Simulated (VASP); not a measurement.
The system is SrSnBH.

```
CELL_PARAMETERS angstrom
4.29607 0.00000 0.00000
-2.14803 3.72051 0.00000
0.00000 0.00000 4.97485
ATOMIC_POSITIONS crystal
Sr 0.00000 0.00000 0.00000
Sn 0.33330 0.66670 0.45210
H 0.66670 0.33330 0.93660
B 0.66670 0.33330 0.60060
```

The cell was built by a generator and needn't be a form met in nature.

Program: VASP 6.6.1. Alike in all runs: task single point; level PBE; potentials or basis VASP PAW PBE potentials, release 64 (Sr_sv, Sn_d, H, B); cell as given; k mesh 5 × 5 × 4; cutoff (eV) 520; smearing fermi-dirac 0.1 eV. Hardware: 1 thread of AMD EPYC 9R45 96-Core Processor (Zen 5) (shared host).

Q: Order these runs on this cell by their wall time, lowest first.
A. spin off
B. spin non-collinear, zero start, SOC
C. spin collinear, typed start

A: A (29 s), C (98 s), B (260 s).
